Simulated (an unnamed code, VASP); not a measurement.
**V (V(110)): VASP beside the unnamed code**

Aim: how closely do two programs agree when they are given the same cell, functional and k mesh?

Program: the unnamed code. Level of theory: plane waves, with VASP 6.6.1 beside it; single point at PBE, single point at LDA and single point at r2SCAN. Results are calculated unless marked as measured.

## (1) Set-up

The cell holds 7 atoms: 7 V. Its edges and angles: a = 2.615 Å, b = 2.615 Å, c = 30.813 Å, α = 90.0°, β = 90.0°, γ = 70.5°. Vacuum lies along c.

As a file:

```
V
1.0
     2.13546   -1.51000    0.00000
     2.13546    1.51000    0.00000
     0.00000    0.00000   30.81277
V
7
Direct
  0.00000 0.00000 0.29209
  0.50000 0.50000 0.36139
  0.00000 0.00000 0.43070
  0.50000 0.50000 0.50000
  0.00000 0.00000 0.56930
  0.50000 0.50000 0.63861
  0.00000 0.00000 0.70791
```

## (2) VASP: single point, PBE

A single point gives forces, pressure and levels at one fixed geometry, so differences don't come from the geometry; what else differs is listed under the comparison.

Lines of VASP's logs that name or quote its potential files are left out.

Input file INCAR:

```
SYSTEM = V
PREC = Normal
ENCUT = 350
EDIFF = 1E-06
NELM = 120
ISMEAR = 1
SIGMA = 0.02
LREAL = .FALSE.
ALGO = Normal
GGA = PE
NBANDS = 28
ISPIN = 2
MAGMOM = 2 2 2 2 2 2 2
LMAXMIX = 4
LORBIT = 11
LWAVE = .FALSE.
LCHARG = .FALSE.
KPAR = 4
IDIPOL = 3
LDIPOL = .TRUE.
DIPOL = 0.5 0.5 0.5
LVHAR = .TRUE.
LVACPOTAV = .TRUE.
```

Input file POSCAR:

```
V
1.0
    2.1354624792     -1.5100000000      0.0000000000
    2.1354624792      1.5100000000      0.0000000000
    0.0000000000      0.0000000000     30.8127748751
V
7
Direct
    0.0000000000      0.0000000000      0.2920866438
    0.5000000000      0.5000000000      0.3613910959
    0.0000000000      0.0000000000      0.4306955479
    0.5000000000      0.5000000000      0.5000000000
    0.0000000000      0.0000000000      0.5693044521
    0.5000000000      0.5000000000      0.6386089041
    0.0000000000      0.0000000000      0.7079133562
```

Input file KPOINTS:

```
Automatic mesh
0
Gamma
10 10 1
0 0 0
```

The projector-augmented-wave data sets are V (PBE family, release 64).

Started as:

```
> mpirun -np 4 vasp_std
```

Numbers of over 12 decimals in the logs are rounded to 6 here.

Output:

```text
[banner, memory and clock lines left out]
running    4 mpi-ranks, on    1 nodes
 distrk:  each k-point on    1 cores,    4 groups
 distr:  one band on    1 cores,    1 groups

 POSCAR found type information on POSCAR V
 POSCAR found :  1 types and       7 ions
 LDA part: xc-table for (Slater+PW92), standard interpolation
 POSCAR, INCAR and KPOINTS ok, starting setup
 FFT: planning ... GRIDC
 FFT: planning ... GRID_SOFT
 FFT: planning ... GRID
 WAVECAR not read
 entering main loop
       N       E                     dE             d eps       ncg     rms          rms(c)
DAV:   1     0.220980117131E+03    0.22098E+03   -0.95880E+03  3480   0.900E+02
DAV:   2    -0.360157844283E+02   -0.25700E+03   -0.24184E+03  3496   0.248E+02
DAV:   3    -0.669868535693E+02   -0.30971E+02   -0.28262E+02  5404   0.104E+02
DAV:   4    -0.692563940652E+02   -0.22695E+01   -0.21969E+01  5464   0.378E+01
DAV:   5    -0.693395807071E+02   -0.83187E-01   -0.82308E-01  5768   0.560E+00    0.320E+01
DAV:   6    -0.185798712974E+03   -0.11646E+03   -0.97129E+02  6896   0.188E+02    0.119E+02
DAV:   7    -0.797941477471E+02    0.10600E+03   -0.21862E+02  5332   0.110E+02    0.492E+01
DAV:   8    -0.855487138464E+02   -0.57546E+01   -0.97726E+02  6776   0.172E+02    0.530E+01
DAV:   9    -0.755602826355E+02    0.99884E+01   -0.15768E+02  4604   0.143E+02    0.352E+01
DAV:  10    -0.644226558912E+02    0.11138E+02   -0.12679E+02  6252   0.132E+02    0.289E+01
DAV:  11    -0.556748756468E+02    0.87478E+01   -0.60664E+01  6656   0.668E+01    0.139E+01
DAV:  12    -0.557161475843E+02   -0.41272E-01   -0.56923E+00  5900   0.217E+01    0.128E+01
DAV:  13    -0.557950949779E+02   -0.78947E-01   -0.10242E+00  5952   0.121E+01    0.125E+01
DAV:  14    -0.555600263600E+02    0.23507E+00   -0.89380E-01  5928   0.108E+01    0.108E+01
[...]
DAV:  63    -0.604572858043E+02   -0.15688E-03   -0.34765E-05  5744   0.346E-02    0.374E-02
DAV:  64    -0.604575193752E+02   -0.23357E-03   -0.45368E-05  5784   0.394E-02    0.285E-02
DAV:  65    -0.604576600233E+02   -0.14065E-03   -0.46840E-05  5244   0.362E-02    0.235E-02
DAV:  66    -0.604575710633E+02    0.88960E-04   -0.11945E-05  4764   0.281E-02    0.206E-02
DAV:  67    -0.604576413561E+02   -0.70293E-04   -0.13152E-05  5600   0.270E-02    0.212E-02
DAV:  68    -0.604576886191E+02   -0.47263E-04   -0.12102E-05  5748   0.239E-02    0.186E-02
DAV:  69    -0.604577275358E+02   -0.38917E-04   -0.13442E-05  5652   0.241E-02    0.125E-02
DAV:  70    -0.604577266577E+02    0.87814E-06   -0.89235E-06  5160   0.209E-02
|                                                                             |
|           W    W    AA    RRRRR   N    N  II  N    N   GGGG   !!!           |
|           W    W   A  A   R    R  NN   N  II  NN   N  G    G  !!!           |
|           W    W  A    A  R    R  N N  N  II  N N  N  G       !!!           |
|           W WW W  AAAAAA  RRRRR   N  N N  II  N  N N  G  GGG   !            |
|           WW  WW  A    A  R   R   N   NN  II  N   NN  G    G                |
|           W    W  A    A  R    R  N    N  II  N    N   GGGG   !!!           |
|                                                                             |
|     Did not find any points to average over, which means that no vacuum     |
|     field-free region was found. Please increase the size of  your cell     |
|     in the dimension of the dipole correction to obtain accurate            |
|     workfunction values.                                                    |
|                                                                             |

   1 F= -.60457727E+02 E0= -.60457760E+02  d E =0.991686E-04  mag=     0.0199
```

Parts of OUTCAR (step 2):

```text
ion  position               nearest neighbor table
   1  0.000  0.000  0.292-   2 2.62   2 2.62   2 3.02   2 3.02
   2  0.500  0.500  0.361-   3 2.62   3 2.62   1 2.62   1 2.62   3 3.02   3 3.02   1 3.02   1 3.02

  LATTYP: Found a base centered orthorhombic cell.
 ALAT       =     3.0200000000
 B/A-ratio  =     1.4142135624
 C/A-ratio  =    10.2029055878

 Subroutine GETGRP returns: Found  8 space group operations
 (whereof  8 operations were pure point group operations)

The static configuration has the point symmetry D_2h.

 Found     31 irreducible k-points:

   k-points           NKPTS =     31   k-points in BZ     NKDIM =     31   number of bands    NBANDS=     28

   dimension x,y,z NGX =    12 NGY =   12 NGZ =  144
   dimension x,y,z NGXF=    24 NGYF=   24 NGZF=  288

   ENCUT  =  350.0 eV  25.72 Ry    5.07 a.u.   3.99  3.99 47.00*2*pi/ulx,y,z

   NELECT =      35.0000    total number of electrons

 k-points in reciprocal lattice and weights: Automatic mesh
   0.00000000  0.00000000  0.00000000       0.010
   0.10000000  0.00000000  0.00000000       0.040
   0.20000000  0.00000000  0.00000000       0.040
   0.30000000  0.00000000  0.00000000       0.040
   0.40000000 -0.00000000  0.00000000       0.040
   0.50000000  0.00000000  0.00000000       0.020
   0.10000000  0.10000000  0.00000000       0.020
   0.20000000  0.10000000  0.00000000       0.040
   0.30000000  0.10000000  0.00000000       0.040
[...]
-0.40000000  0.40000000  0.00000000       0.020
   0.50000000  0.50000000  0.00000000       0.010

 dipolmoment           0.000000      0.000000     -0.000000 electrons x Angstroem

 average (electrostatic) potential at core
       1 -45.0751       2 -44.9517       3 -44.8930       4 -44.8674       5 -44.8930
       6 -44.9517       7 -45.0751

 E-fermi :   0.5514

 spin component 1
 k-point     1 :       0.0000    0.0000    0.0000
  band No.  band energies     occupation
    ...
     10      -0.2019      1.00000
     11       0.0699      1.00000
     12       0.2417      1.00000
     13       0.2568      1.00000
     14       0.3560      1.00000
     15       0.6134     -0.00005
     16       0.6198     -0.00001
     17       0.7228     -0.00000
     18       0.8060     -0.00000
     19       0.8234     -0.00000
    ...

 k-point     2 :       0.1000    0.0000    0.0000
  band No.  band energies     occupation
    ...
     12       0.1583      1.00000
     13       0.2024      1.00000
     14       0.3606      1.00000
     15       0.4659      1.00000
     16       0.4816      1.00000
     17       0.5752     -0.03523
     18       0.6982     -0.00000
     19       0.7386     -0.00000
     20       0.9249     -0.00000
     21       0.9931      0.00000
    ...

 k-point     3 :       0.2000    0.0000    0.0000
  band No.  band energies     occupation
    ...
     16       0.3071      1.00000
     17       0.3081      1.00000
     18       0.3892      1.00000
     19       0.4415      1.00000
     20       0.4958      1.00030
     21       0.5885     -0.01251
     22       1.4707      0.00000
     23       1.4764      0.00000
     24       1.9513      0.00000
     25       2.2927      0.00000
    ...

 k-point     4 :       0.3000    0.0000    0.0000
  band No.  band energies     occupation
    ...
     17       0.1844      1.00000
     18       0.3122      1.00000
     19       0.3659      1.00000
     20       0.4451      1.00000
     21       0.4885      1.00004
     22       2.1776      0.00000
     23       2.1779      0.00000
     24       2.3454      0.00000
     25       2.4285      0.00000
     26       2.5544      0.00000
    ...

 k-point     5 :       0.4000   -0.0000    0.0000
  band No.  band energies     occupation
    ...
     13      -0.3605      1.00000
     14      -0.3154      1.00000
     15       0.0569      1.00000
     16       0.1948      1.00000
     17       0.4161      1.00000
     18       0.7246     -0.00000
     19       1.0545      0.00000
     20       1.2630      0.00000
     21       1.4854      0.00000
     22       2.4154      0.00000
    ...

 k-point     6 :       0.5000    0.0000    0.0000
  band No.  band energies     occupation
    ...
     12      -0.5123      1.00000
     13      -0.5059      1.00000
     14      -0.4722      1.00000
     15       0.1725      1.00000
     16       0.3246      1.00000
     17       0.6442     -0.00000
     18       1.0130      0.00000
     19       1.4522      0.00000
     20       1.8269      0.00000
     21       2.2487      0.00000
    ...

  Total       -7.8190856     -6.3907201     -5.3860125     -0.0000000      0.0000000      0.0000000
  in kB      -63.0429967    -51.5265041    -43.4258410     -0.0000000      0.0000000      0.0000000
  external PRESSURE =     -52.6651140 kB  Pullay stress =       0.0000000 kB

  energy-cutoff  :      350.00
  volume of cell :      198.71
      direct lattice vectors                 reciprocal lattice vectors
     2.135462479 -1.510000000  0.000000000     0.234141318 -0.331125828  0.000000000
     2.135462479  1.510000000  0.000000000     0.234141318  0.331125828  0.000000000
     0.000000000  0.000000000 30.812774875     0.000000000  0.000000000  0.032454072

 POSITION                                       TOTAL-FORCE (eV/Angst)
 -----------------------------------------------------------------------------------
      0.00000      0.00000      9.00000        -0.000000      0.000000      0.694697
      2.13546      0.00000     11.13546        -0.000000      0.000000     -0.349940
      0.00000      0.00000     13.27092         0.000000      0.000000     -0.132009
      2.13546      0.00000     15.40639         0.000000      0.000000      0.000000
      0.00000      0.00000     17.54185         0.000000      0.000000      0.132009
      2.13546      0.00000     19.67731        -0.000000      0.000000      0.349940
      0.00000      0.00000     21.81277         0.000000      0.000000     -0.694697
 -----------------------------------------------------------------------------------
    total drift:                                0.000000      0.000000      0.000000

  FREE ENERGIE OF THE ION-ELECTRON SYSTEM (eV)
  ---------------------------------------------------
  free  energy   TOTEN  =       -60.4577266577 eV

  energy  without entropy=      -60.4578258264  energy(sigma->0) =      -60.45775971

 vacuum level on the upper side and lower side of the slab         5.349         5.349

 total charge
# of ion       s       p       d       tot
------------------------------------------
    1        0.540   0.442   3.454   4.437
    2        0.562   0.647   3.484   4.693
    3        0.565   0.645   3.493   4.703
    4        0.566   0.639   3.502   4.707
    5        0.565   0.645   3.493   4.703
    6        0.562   0.647   3.484   4.693
    7        0.540   0.442   3.454   4.437
--------------------------------------------------
tot          3.899   4.108  24.366  32.373

 magnetization (x)
# of ion       s       p       d       tot
------------------------------------------
    1        0.000   0.001   0.001   0.002
    2        0.000   0.000   0.002   0.002
    3        0.000   0.000   0.004   0.005
    4        0.000   0.000   0.003   0.003
    5        0.000   0.000   0.004   0.005
    6        0.000   0.000   0.002   0.002
    7        0.000   0.001   0.001   0.002
--------------------------------------------------
tot          0.000   0.002   0.017   0.020

[... 6 further parts left out ...]
```

The moments of the start collapse, so the state is non-magnetic; other starts or orders were not tried. The data set V keeps the semicore shell frozen, which is cheaper and a little less accurate.

(Part 1 of 3 ends here.)

[Lines on the potential files, build, host, timing and source positions are cut from VASP's logs without a mark.]

[Logs are printed without paths, hosts, clocks, repeated set-up lines and the standing remarks that a program may print on its own settings, such as how far it seeks lower states.]

[Hosts, paths, dates, database ids (printed as entryN), source tags and the programs' standing remarks are cut or masked in the printed files.]
